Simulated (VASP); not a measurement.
# NaH50BrO25 in VASP: single point with HSE06

Aim: the single point of NaH50BrO25 with HSE06.

All numbers are computed with VASP 6.6.1; they aren't measurements. Logs are shortened: lines on timing, memory, paths and dates and some standing lists are left out, and cuts for length are marked.

## Step 1: The cell of the first run

The cell holds a disordered packing, 77 atoms: a = 9.525 Å, b = 9.525 Å, c = 9.525 Å, α = 90.00°, β = 90.00°, γ = 90.00°.

## Step 2: Single point, HSE06

Contents of POSCAR:

```
NaH50BrO25
1.0
    9.5250000000      0.0000000000      0.0000000000
    0.0000000000      9.5250000000      0.0000000000
    0.0000000000      0.0000000000      9.5250000000
O H Na Br
25 50 1 1
Direct
    0.0916373106      0.2137243354      0.1696684201
    0.5572803254      0.8003595104      0.8920679601
    0.8125143995      0.9097782209      0.9227592656
    0.5288549793      0.5826240443      0.5667940634
    0.8831708548      0.4263792790      0.7908484075
    0.6217523681      0.5364723981      0.8374589499
    0.0592843290      0.8026085894      0.8403027261
    0.1239918715      0.7228347232      0.1007190722
    0.4255614253      0.8329350884      0.6427506034
    0.4717691288      0.0984286282      0.5687453988
    0.5277546257      0.4602519693      0.0866646024
    0.3921839052      0.8185632003      0.1243633090
    0.3430970175      0.1931122314      0.8191925786
    0.7491381495      0.1569495226      0.5074042738
    0.2321263421      0.4752350007      0.1505120619
    0.1220744015      0.0652853561      0.9146741275
    0.8788985314      0.1470603519      0.7762980016
    0.1844918832      0.4270207097      0.8460757330
    0.2488483524      0.2176404591      0.4260032656
    0.2930469628      0.4938022606      0.4336766916
    0.1749034926      0.7147539434      0.5862512338
    0.8379055741      0.0828544041      0.2494497550
    0.6149957068      0.1927700328      0.1272945296
    0.6829447538      0.6765982337      0.2074485018
    0.9546900843      0.8009412538      0.4107897088
    0.1151010904      0.1563603956      0.0848539945
    0.1584869133      0.1900963558      0.2455531671
    0.5086997252      0.8259318916      0.8020647203
    0.6505051594      0.8503332262      0.8965092786
    0.8230771744      1.0062183588      0.8827671587
    0.8906742489      0.8568958339      0.8762368154
    0.6186714079      0.5579041671      0.5200324946
    0.4516873339      0.5406651942      0.5092045132
    0.8851575262      0.4519010206      0.6899651696
    0.7930691987      0.4708939424      0.8226391775
    0.6050009776      0.6390538553      0.8611451754
    0.5772816540      0.5287167371      0.7432744569
    0.1000775866      0.8989624776      0.8572233163
    0.0997660244      0.7635833102      0.7517556202
    0.1065085257      0.7365568019     -0.0023997091
    0.2193594068      0.7660805535      0.1152586265
    0.4796088920      0.7555089202      0.5968261049
    0.4497103015      0.9268792798      0.6006104840
    0.5691041901      0.1244622515      0.5389789282
    0.4042292988      0.1395873242      0.5004418723
    0.4250537471      0.4670020288      0.1008660332
    0.5471454450      0.4770028094     -0.0159794396
    0.4479139046      0.8155374860      0.0353786134
    0.4579878297      0.7811799372      0.1934607408
    0.3925852458      0.1708239525      0.7304977988
    0.2941222186      0.2852542265      0.8101274695
    0.7618232950      0.2597938451      0.5001360045
    0.7838593716      0.1242123070      0.4122089578
    0.1760564834      0.5648422319      0.1313830723
    0.1678029595      0.3928174236      0.1554591099
    0.2115725148      0.1069443353      0.8727130879
    0.0436753004      0.1049052873      0.8581423281
    0.8722480923      0.2517503470      0.7918098515
    0.8416365864      0.1345366746      0.6798558101
    0.2042500362      0.4495662870      0.9447032604
    0.0814697493      0.4322549148      0.8365123949
    0.2612662799      0.3225565239      0.4377185576
    0.1745351275      0.1942530342      0.4920950982
    0.2346916692      0.5639407937      0.4859476391
    0.2726663436      0.5042569642      0.3311160630
    0.2637653686      0.7704408445      0.5991728588
    0.1139491608      0.7643116640      0.5181287884
    0.9228429534      0.1382213319      0.2233108152
    0.7569880175      0.1272782245      0.1967225652
    0.5549073175      0.1392653120      0.0646192103
    0.5853280799      0.2930432832      0.1153475287
    0.7219328756      0.6219170541      0.2864177927
    0.6273612696      0.6036187456      0.1566882380
    0.8968599377      0.8649631303      0.4655886039
    0.9167325780      0.7055139599      0.4328934242
    0.8776687073      0.8416217994      0.1645026624
    0.8364835269      0.4906461908      0.4572700403
```

Contents of INCAR.step1:

```
SYSTEM = NaH50BrO25
PREC     = Accurate       ! precision mode
ENCUT    = 520            ! plane-wave cutoff, eV
EDIFF    = 1E-5           ! SCF threshold, eV
ISMEAR   = 0              ! smearing method
SIGMA    = 0.01           ! smearing width, eV
LREAL    = Auto         
LASPH    = .True.         ! aspherical terms in the spheres
NELM     = 60             ! most SCF steps
ALGO     = Normal         ! electronic algorithm
ISIF     = 2              ! what is computed and relaxed
LWAVE    = .True.         ! write WAVECAR
LCHARG   = .False.        ! write CHGCAR
GGA      = PE             ! functional
NBANDS   = 151            ! bands
LUSENCCL = .False.
```

Contents of INCAR.step2:

```
SYSTEM = NaH50BrO25
PREC     = Accurate       ! precision mode
ENCUT    = 520            ! plane-wave cutoff, eV
EDIFF    = 1E-6           ! SCF threshold, eV
ISMEAR   = 0              ! smearing method
SIGMA    = 0.01           ! smearing width, eV
LREAL    = Auto         
LASPH    = .True.         ! aspherical terms in the spheres
NELM     = 60             ! most SCF steps
ALGO     = Normal         ! electronic algorithm
ISIF     = 2              ! what is computed and relaxed
LWAVE    = .False.        ! write WAVECAR
LCHARG   = .False.        ! write CHGCAR
GGA      = PE             ! functional
LHFCALC  = .True.         ! exact exchange
HFSCREEN = 0.2079         ! screening, 1/A
PRECFOCK = Fast         
ISTART   = 1            
NBANDS   = 151            ! bands
LUSENCCL = .False.
```

Contents of KPOINTS:

```
Automatic mesh
0
Gamma
  1 1 1
  0 0 0
```

Potentials or basis: VASP PAW PBE potentials, release 64 (O, H, Na_pv, Br).

Run with:

```sh
$ cat potpaw_PBE.64/O/POTCAR potpaw_PBE.64/H/POTCAR potpaw_PBE.64/Na_pv/POTCAR potpaw_PBE.64/Br/POTCAR > POTCAR
$ cp INCAR.step1 INCAR
$ mpirun -np 1 vasp_gam > vasp.out
$ cp INCAR.step2 INCAR
$ mpirun -np 1 vasp_gam > vasp.out
```

OUTCAR:

```text
SYSTEM = NaH50BrO25
   PREC = Accurate
   ENCUT = 520
   EDIFF = 1E-6
   ISMEAR = 0
   LREAL = Auto
   LASPH = .True.
   NELM = 60
   ISIF = 2
   GGA = PE
   LHFCALC = .True.
   HFSCREEN = 0.2079
   PRECFOCK = Fast
   ISTART = 1

 ion  position               nearest neighbor table
   1  0.092  0.214  0.170-  27 0.99  26 1.00
   2  0.557  0.800  0.892-  28 1.00  29 1.01
   3  0.813  0.910  0.923-  30 1.00  31 1.00
   4  0.529  0.583  0.567-  32 0.99  33 1.00
   5  0.883  0.426  0.791-  34 0.99  35 1.00
   6  0.622  0.536  0.837-  37 0.99  36 1.02
[... 67 lines left out ...]
  74  0.897  0.865  0.466-  25 0.97
  75  0.917  0.706  0.433-  25 1.00
  76  0.878  0.842  0.165-
  77  0.836  0.491  0.457-

  LATTYP: Found a simple cubic cell.
 ALAT       =     9.5250000000

  Lattice vectors:

 A1 = (   9.5250000000,   0.0000000000,   0.0000000000)
 A2 = (   0.0000000000,   9.5250000000,   0.0000000000)
 A3 = (   0.0000000000,   0.0000000000,   9.5250000000)

Analysis of symmetry for initial positions (statically):
=====================================================================
 Subroutine PRICEL returns:
 Original cell was already a primitive cell.

 Routine SETGRP: Setting up the symmetry group for a
 simple cubic supercell.

 Subroutine GETGRP returns: Found  1 space group operations
 (whereof  1 operations were pure point group operations)
 out of a pool of 48 trial point group operations.

The static configuration has the point symmetry C_1 .

Analysis of symmetry for dynamics (positions and initial velocities):
=====================================================================
 Subroutine PRICEL returns:
 Original cell was already a primitive cell.

 Routine SETGRP: Setting up the symmetry group for a
 simple cubic supercell.

 Subroutine GETGRP returns: Found  1 space group operations
 (whereof  1 operations were pure point group operations)
 out of a pool of 48 trial point group operations.

The dynamic configuration has the point symmetry C_1 .

 Subroutine INISYM returns: Found  1 space group operations
 (whereof  1 operations are pure point group operations),
 and found     1 'primitive' translations

----------------------------------------------------------------------------------------

                                     Primitive cell

  volume of cell :     864.1616

  direct lattice vectors                    reciprocal lattice vectors
     9.525000000  0.000000000  0.000000000     0.104986877  0.000000000  0.000000000
     0.000000000  9.525000000  0.000000000     0.000000000  0.104986877  0.000000000
     0.000000000  0.000000000  9.525000000     0.000000000  0.000000000  0.104986877

  length of vectors
[... 192 lines left out ...]
   total plane-waves  NPLWV = 373248
   dimension x,y,z NGX =    72 NGY =   72 NGZ =   72
   dimension x,y,z NGXF=   144 NGYF=  144 NGZF=  144
   ions per type =              25  50   1   1
   NGX,Y,Z   is equivalent  to a cutoff of  12.57, 12.57, 12.57 a.u.
   NGXF,Y,Z  is equivalent  to a cutoff of  25.13, 25.13, 25.13 a.u.
 SYSTEM =  NaH50BrO25
   PREC   = accura    normal or accurate (medium, high low for compatibility)
   ISTART =      1    job   : 0-new  1-cont  2-samecut
   ICHARG =      0    charge: 1-file 2-atom 10-const
   ISPIN  =      1    spin polarized calculation?
   LNONCOLLINEAR =      F non collinear calculations
   LSORBIT =      F    spin-orbit coupling
   LASPH  =      T    aspherical Exc in radial PAW
   ENCUT  =  520.0 eV  38.22 Ry    6.18 a.u.  17.71 17.71 17.71*2*pi/ulx,y,z
   NELM   =     60;   NELMIN=  2; NELMDL=  0     # of ELM steps
   EDIFF  = 0.1E-05   stopping-criterion for ELM
   LREAL  =      T    real-space projection
   EDIFFG = 0.1E-04   stopping-criterion for IOM
   NSW    =      0    number of steps for IOM
   IBRION =     -1    ionic relax: 0-MD 1-quasi-New 2-CG
   NFREE  =      0    steps in history (QN), initial steepest desc. (CG)
   ISIF   =      2    stress and relaxation
   ISYM   =      3    0-nonsym 1-usesym 2-fastsym
   POTIM  = 0.5000    time-step for ionic-motion
   TEBEG  =    0.0;   TEEND  =   0.0 temperature during run
   PSTRESS=    0.0 pullay stress
   NELECT =     214.0000    total number of electrons
   NUPDOWN=      -1.0000    fix difference up-down
   EMIN   =  10.00;   EMAX   =-10.00  energy-range for DOS
   EFERMI =   0.00;   METHOD = LEGACY
   ISMEAR =     0;   SIGMA  =   0.01  broadening in eV -4-tet -1-fermi 0-gaus
   EFERMI_NEDOS =   21; number of points for ismear=-14 and -15
   IALGO  =     38    algorithm
   IMIX   =      1    mixing-type and parameters
     AMIX     =   0.40;   BMIX     =  1.00
     AMIX_MAG =   1.60;   BMIX_MAG =  1.00
  volume/ion in A,a.u.               =      11.22        75.74
  Fermi-wavevector in a.u.,A,eV,Ry     =   1.028050  1.942734 14.379831  1.056888
  Thomas-Fermi vector in A             =   2.162027
   LORBIT       =      0    0 simple, 1 ext, 2 COOP (PROOUT), +10 PAW based schemes
   GGA     = PE    functional components
   LHFCALC =     T    Hartree Fock is set to
   PRECFOCK=fast      Normal, Fast or Accurate (Low or Medium for compatibility)
   ENCUT4O =  -1.0   cutoff for four orbital integrals eV
   NKREDX  =     1    reduce k-point grid by
   NKREDY  =     1    reduce k-point grid by
   NKREDZ  =     1    reduce k-point grid by
   AEXX    =    0.2500 exact exchange contribution
   HFSCREEN=    0.2079 screening length (either q_TF or 0.3 A-1)
   HFSCREENC=   0.2079 screening length for correlation (either q_TF or 0.3 A-1)
   ENCUTFOCK=  -1.0 apply spherical cutoff to Coloumb kernel
   IVDW    =     0    specifies the selected vdW correction
   LEPSILON=     F    determine dielectric tensor
   LRPA    =     F    only Hartree local field effects (RPA)
 non-spin polarized calculation
 Gauss-broadening in eV      SIGMA  =   0.01
  energy-cutoff  :      520.00
  volume of cell :      864.16
 maximum number of plane-waves:     11564
 NGX is ok and might be reduce to    70
  NGX = 36; NGY = 36; NGZ = 36

 number of electron     214.0000007 magnetization

 Free energy of the ion-electron system (eV)
  ---------------------------------------------------
  ext. energy  EPLUGINS =         0.00000000
  ---------------------------------------------------
  free energy    TOTEN  =      -455.75034213 eV

  energy without entropy =     -455.75034213  energy(sigma->0) =     -455.75034213

 E-fermi :  -4.2878     XC(G=0):  -5.4411

 val. band max:       -4.3418345177   @ k =   0.0000   0.0000   0.0000
 cond. band min:       1.3777039898   @ k =   0.0000   0.0000   0.0000
 fundamental gap:      5.7195385075
 Fermi energy:        -4.2878371323

 k-point     1 :       0.0000    0.0000    0.0000
  band No.  band energies     occupation
      1     -27.4116      2.00000
      2     -27.3930      2.00000
      3     -27.3792      2.00000
      4     -25.6225      2.00000
      5     -25.5516      2.00000
      6     -25.3653      2.00000
[... 111 lines left out ...]
    118       4.8899      0.00000
    119       5.0529      0.00000
 [bands above 119 left out]

------------------------ aborting loop because EDIFF is reached ----------------------------------------

  FORCE on cell =-STRESS in cart. coord.  units (eV):
  Direction    XX          YY          ZZ          XY          YZ          ZX
  --------------------------------------------------------------------------------------
  -------------------------------------------------------------------------------------
  Total      -15.2697450    -11.9075841    -12.5110941      0.9237558     -1.1744821     -0.8012027
  in kB      -28.3104918    -22.0769609    -23.1958836      1.7126665     -2.1775194     -1.4854499
  external PRESSURE =     -24.5277788 kB  Pullay stress =       0.0000000 kB

 VOLUME and BASIS-vectors are now :
 -----------------------------------------------------------------------------
  energy-cutoff  :      520.00
  volume of cell :      864.16
      direct lattice vectors                 reciprocal lattice vectors
     9.525000000  0.000000000  0.000000000     0.104986877  0.000000000  0.000000000
     0.000000000  9.525000000  0.000000000     0.000000000  0.104986877  0.000000000
     0.000000000  0.000000000  9.525000000     0.000000000  0.000000000  0.104986877

 POSITION                                       TOTAL-FORCE (eV/Angst)
 -----------------------------------------------------------------------------------
      0.87285      2.03572      1.61609         0.575477     -0.525605     -0.104863
      5.30810      7.62342      8.49695         0.297914      0.532078     -0.594392
      7.73920      8.66564      8.78928         0.580943      0.291085     -0.541758
      5.03734      5.54949      5.39871         0.101209     -0.454212     -0.733156
      8.41220      4.06126      7.53283        -0.586495      0.490682     -0.411123
      5.92219      5.10990      7.97680        -0.410651      0.608183     -0.489439
[... 69 lines left out ...]
      8.35979      8.01645      1.56689         0.000347      0.001605      0.012867
      7.96751      4.67340      4.35550         0.089836     -0.047688     -0.049214
 -----------------------------------------------------------------------------------
    total drift:                               -0.108335     -0.009882      0.000445

  FREE ENERGIE OF THE ION-ELECTRON SYSTEM (eV)
  ---------------------------------------------------
  free  energy   TOTEN  =      -455.7503421324 eV

  energy  without entropy=     -455.7503421324  energy(sigma->0) =     -455.75034213
```

Run time: 4.5 min. Hardware: 1 × NVIDIA H100 80GB with 1 thread of AMD EPYC 7R13 (Zen 3), shared host; peak memory 1.6 GiB.

Results:

- Free energy: -455.7503 eV
- Pressure: -2.5 GPa
- Largest force: 0.892 eV/Å
- Band gap on the k mesh: 5.72 eV

Forces in eV/Å, atoms in the order of the input:
```
O    0.575 -0.526 -0.105
O    0.298  0.532 -0.594
O    0.581  0.291 -0.542
O    0.101 -0.454 -0.733
O   -0.586  0.491 -0.411
O   -0.411  0.608 -0.489
O    0.544  0.339 -0.544
O    0.459  0.384 -0.564
O    0.507  0.151 -0.606
O    0.220  0.457 -0.675
O   -0.554  0.154 -0.576
O    0.731 -0.230 -0.153
O    0.035  0.431 -0.638
O    0.337  0.427 -0.708
O   -0.803  0.031 -0.100
O    0.080  0.518 -0.656
O   -0.294  0.615 -0.542
O   -0.522  0.197  0.550
O   -0.343  0.552  0.455
O   -0.543  0.551 -0.342
O    0.171  0.697 -0.372
O    0.059  0.582 -0.522
O   -0.546  0.360 -0.431
O   -0.071 -0.788  0.165
O   -0.597 -0.216  0.416
H   -0.159  0.371  0.561
H   -0.396  0.135 -0.469
H    0.283 -0.146  0.609
H   -0.617 -0.314 -0.008
H   -0.094 -0.605  0.301
H   -0.512  0.297  0.314
H   -0.596  0.154  0.318
H    0.485  0.257  0.369
H    0.046 -0.162  0.622
H    0.596 -0.292 -0.145
H    0.122 -0.656 -0.116
H    0.285  0.010  0.611
H   -0.240 -0.629 -0.094
H   -0.270  0.227  0.586
H    0.078 -0.098  0.663
H   -0.610 -0.239 -0.053
H   -0.349  0.494  0.296
H   -0.165 -0.616  0.289
H   -0.623 -0.178  0.194
H    0.452 -0.271  0.410
H    0.628 -0.044 -0.067
H   -0.106 -0.130  0.666
H   -0.376  0.044  0.539
H   -0.365  0.218 -0.317
H   -0.292  0.132  0.584
H    0.353 -0.568  0.038
H   -0.097 -0.627  0.069
H   -0.240  0.163  0.631
H    0.339 -0.597  0.155
H    0.397  0.548 -0.020
H   -0.531 -0.283  0.304
H    0.496 -0.244  0.381
H    0.053 -0.674 -0.065
H    0.216  0.051  0.603
H   -0.096 -0.135 -0.616
H    0.618 -0.010  0.019
H   -0.052 -0.666 -0.080
H    0.338  0.074 -0.318
H    0.373 -0.480 -0.322
H    0.155 -0.073  0.671
H   -0.585 -0.356 -0.065
H    0.401 -0.312  0.429
H   -0.543 -0.352  0.167
H    0.495 -0.290  0.324
H    0.285  0.219  0.301
H    0.205 -0.626  0.101
H   -0.225  0.356 -0.500
H    0.373  0.495  0.312
H    0.279 -0.276 -0.274
H    0.266  0.596 -0.157
Na   0.000  0.002  0.013
Br   0.090 -0.048 -0.049
```

Stress tensor (GPa, compression positive):
```
-2.83  0.17 -0.15
 0.17 -2.21 -0.22
-0.15 -0.22 -2.32
```

Caveat: the k points lie up to 0.66 Å⁻¹ apart; the PAW data sets were made with another functional, which shifts forces and pressure a little.
